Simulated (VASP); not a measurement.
Level of theory: PBE GGA with D4 dispersion, VASP's PBE PAW potentials (set 64) (plane waves; VASP).

VASP ran on this input.

### INCAR
```
SYSTEM = ZrSe2
PREC = Accurate
ENCUT = 520
EDIFF = 1E-7
NELM = 100
ALGO = Normal
LREAL = .FALSE.
LASPH = .TRUE.
ISMEAR = 0
SIGMA = 0.05
GGA = PE
IVDW = 13
LMAXMIX = 4
LWAVE = .FALSE.
LCHARG = .FALSE.
LORBIT = 11
ICHARG = 11
```

POSCAR:
```
ZrSe2
3.760850
  0.4999999240  -0.8660253323   0.0000000000
  0.4999999240   0.8660253323   0.0000000000
  0.0000000000   0.0000000000   1.6333296381
Zr Se
1 2
Cartesian
  0.0000000000   0.0000000000   0.0000000000
  0.4999999240   0.2886756881   0.4228492857
  0.4999999240  -0.2886756881   1.2104803524
```

KPOINTS:
```
k-points along high-symmetry lines
10
Line-mode
Reciprocal
  0.000000   0.000000   0.000000 ! GAMMA
  0.500000  -0.000000   0.000000 ! M

  0.500000  -0.000000   0.000000 ! M
  0.333333   0.333333   0.000000 ! K

  0.333333   0.333333   0.000000 ! K
  0.000000   0.000000   0.000000 ! GAMMA

  0.000000   0.000000   0.000000 ! GAMMA
  0.000000   0.000000   0.500000 ! A

  0.000000   0.000000   0.500000 ! A
  0.500000  -0.000000   0.500000 ! L

  0.500000  -0.000000   0.500000 ! L
  0.333333   0.333333   0.500000 ! H

  0.333333   0.333333   0.500000 ! H
  0.000000   0.000000   0.500000 ! A

  0.500000  -0.000000   0.500000 ! L
  0.500000  -0.000000   0.000000 ! M

  0.333333   0.333333   0.500000 ! H
  0.333333   0.333333   0.000000 ! K
```

POTCAR, in this order: Zr_sv Se (PBE.64 set). Program: vasp_std. Read from the step before: CHGCAR.

The run wrote:

### OSZICAR
```
       N       E                     dE             d eps       ncg     rms          rms(c)
DAV:   1     0.171387722571E+03    0.17139E+03   -0.11938E+04  2880   0.136E+03
DAV:   2    -0.932264631214E+01   -0.18071E+03   -0.17890E+03  3888   0.308E+02
DAV:   3    -0.185946219091E+02   -0.92720E+01   -0.91800E+01  5048   0.628E+01
DAV:   4    -0.187999558789E+02   -0.20533E+00   -0.20513E+00  3712   0.825E+00
DAV:   5    -0.188049338417E+02   -0.49780E-02   -0.49778E-02  4488   0.943E-01
DAV:   6    -0.188049700267E+02   -0.36185E-04   -0.36185E-04  3672   0.109E-01
DAV:   7    -0.188049710461E+02   -0.10195E-05   -0.10189E-05  4592   0.121E-02
DAV:   8    -0.188049710564E+02   -0.10255E-07   -0.10344E-07  3432   0.161E-03
   1 F= -.19749877E+02 E0= -.19749838E+02  d E =-.789738E-04
```

File OUTCAR:
```
 val. band max:        4.5891502735   @ k =   0.0000   0.0000   0.0000

 cond. band min:       4.7740626246   @ k =   0.5000   0.0000   0.5000



 k-point     1 :       0.0000    0.0000    0.0000
  band No.  band energies     occupation
      1     -44.9218      2.00000
      2     -22.9715      2.00000
      3     -22.8565      2.00000
      4     -22.8565      2.00000
      5      -8.7429      2.00000
      6      -7.4499      2.00000
      7      -0.2942      2.00000
      8       1.9373      2.00000
      9       1.9373      2.00000
     10       4.5568      1.99965
     11       4.5569      1.99965
     12       4.5892      1.99218
     13       5.6228      0.00000
     14       5.6228      0.00000
     15       5.9662      0.00000
     16       8.7139      0.00000

 k-point     2 :       0.0556    0.0000    0.0000
  band No.  band energies     occupation
      1     -44.9214      2.00000
      2     -22.9701      2.00000
      3     -22.8626      2.00000
      4     -22.8578      2.00000
      5      -8.7139      2.00000
      6      -7.4520      2.00000
      7      -0.2498      2.00000
      8       1.8857      2.00000
      9       1.9535      2.00000
     10       4.2432      2.00000
     11       4.4154      2.00000
     12       4.5823      1.99568
     13       5.6792      0.00000
     14       5.7659      0.00000
     15       6.0249      0.00000
     16       8.5637      0.00000

 k-point     3 :       0.1111    0.0000    0.0000
  band No.  band energies     occupation
      1     -44.9202      2.00000
      2     -22.9660      2.00000
      3     -22.8800      2.00000
      4     -22.8615      2.00000
      5      -8.6293      2.00000
      6      -7.4580      2.00000
      7      -0.1192      2.00000
      8       1.7551      2.00000
      9       1.9981      2.00000
     10       3.5850      2.00000
     11       4.1277      2.00000
     12       4.5204      2.00000
     13       5.6526      0.00000
     14       6.0536      0.00000
...
```

The density is held fixed in this step, so its total energy and stress have no physical meaning.

The compound is ZrSe2 in the 1T layered structure. It was relaxed first.
